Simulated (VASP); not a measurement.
Computed with PBE GGA, VASP's PBE PAW potentials (set 64) (plane waves; VASP).

VASP input:

**KPOINTS**
```
Automatic
0
gamma
6 6 6
```

**POSCAR**
```
Li2Se
4.2426410
  0.0000000000   0.7071067290   0.7071067290
  0.7071067290   0.0000000000   0.7071067290
  0.7071067290   0.7071067290   0.0000000000
Li Se
2 1
direct
  0.2500000000   0.2500000000   0.2500000000
  0.7500000000   0.7500000000   0.7500000000
  0.0000000000   0.0000000000   0.0000000000
```

**INCAR**
```
SYSTEM = Li2Se
PREC = Accurate
ENCUT = 520
EDIFF = 1E-6
NELM = 100
ALGO = Normal
LREAL = .FALSE.
LASPH = .TRUE.
ISMEAR = 0
SIGMA = 0.05
GGA = PE
LMAXMIX = 4
LWAVE = .FALSE.
LCHARG = .FALSE.
ISIF = 2
```

POTCAR, in this order: Li_sv Se (PBE.64 set). Program: vasp_std.

What VASP printed:

File OSZICAR:
```
       N       E                     dE             d eps       ncg     rms          rms(c)
DAV:   1     0.349304210862E+02    0.34930E+02   -0.57060E+03   320   0.117E+03
DAV:   2    -0.516090168471E+01   -0.40091E+02   -0.38549E+02   398   0.186E+02
DAV:   3    -0.111082710535E+02   -0.59474E+01   -0.59319E+01   550   0.541E+01
DAV:   4    -0.113112873714E+02   -0.20302E+00   -0.20290E+00   466   0.116E+01
DAV:   5    -0.113146693965E+02   -0.33820E-02   -0.33814E-02   488   0.146E+00    0.274E+00
DAV:   6    -0.111376659568E+02    0.17700E+00   -0.31994E-01   348   0.250E+00    0.171E+00
DAV:   7    -0.111243555009E+02    0.13310E-01   -0.15918E-01   440   0.193E+00    0.732E-01
DAV:   8    -0.111320698615E+02   -0.77144E-02   -0.20152E-02   384   0.100E+00    0.202E-01
DAV:   9    -0.111321545578E+02   -0.84696E-04   -0.12311E-03   484   0.212E-01    0.106E-01
DAV:  10    -0.111325031150E+02   -0.34856E-03   -0.65178E-04   340   0.159E-01    0.445E-02
DAV:  11    -0.111325055825E+02   -0.24675E-05   -0.28407E-05   406   0.390E-02    0.110E-02
DAV:  12    -0.111325119591E+02   -0.63765E-05   -0.94345E-06   356   0.209E-02    0.423E-03
DAV:  13    -0.111325114451E+02    0.51400E-06   -0.24904E-07   324   0.523E-03
   1 F= -.11132511E+02 E0= -.11132511E+02  d E =-.641563E-11
```

### OUTCAR
```
------------------------ aborting loop because EDIFF is reached ----------------------------------------
  FORCE on cell =-STRESS in cart. coord.  units (eV):
  Direction    XX          YY          ZZ          XY          YZ          ZX
  --------------------------------------------------------------------------------------
  Total        0.0319078      0.0319078      0.0319078      0.0000000     -0.0000000      0.0000000
  in kB        0.9467016      0.9467016      0.9467016      0.0000000     -0.0000000      0.0000000
  external PRESSURE =       0.9467016 kB  Pullay stress =       0.0000000 kB
  volume of cell :       54.00
      direct lattice vectors                 reciprocal lattice vectors
     0.000000000  3.000000000  3.000000000    -0.166666667  0.166666667  0.166666667
     3.000000000  0.000000000  3.000000000     0.166666667 -0.166666667  0.166666667
     3.000000000  3.000000000  0.000000000     0.166666667  0.166666667 -0.166666667
 POSITION                                       TOTAL-FORCE (eV/Angst)
 -----------------------------------------------------------------------------------
      1.50000      1.50000      1.50000        -0.000000      0.000000     -0.000000
      4.50000      4.50000      4.50000        -0.000000     -0.000000      0.000000
      0.00000      0.00000      0.00000         0.000000     -0.000000      0.000000
 -----------------------------------------------------------------------------------
    total drift:                                0.000000     -0.000000      0.000000
  FREE ENERGIE OF THE ION-ELECTRON SYSTEM (eV)
  ---------------------------------------------------
  free  energy   TOTEN  =       -11.1325114451 eV

  energy  without entropy=      -11.1325114451  energy(sigma->0) =      -11.13251145
```
(Selected blocks of OUTCAR.)

The compound is Li2Se in the antifluorite structure. The cell was not relaxed at this level.
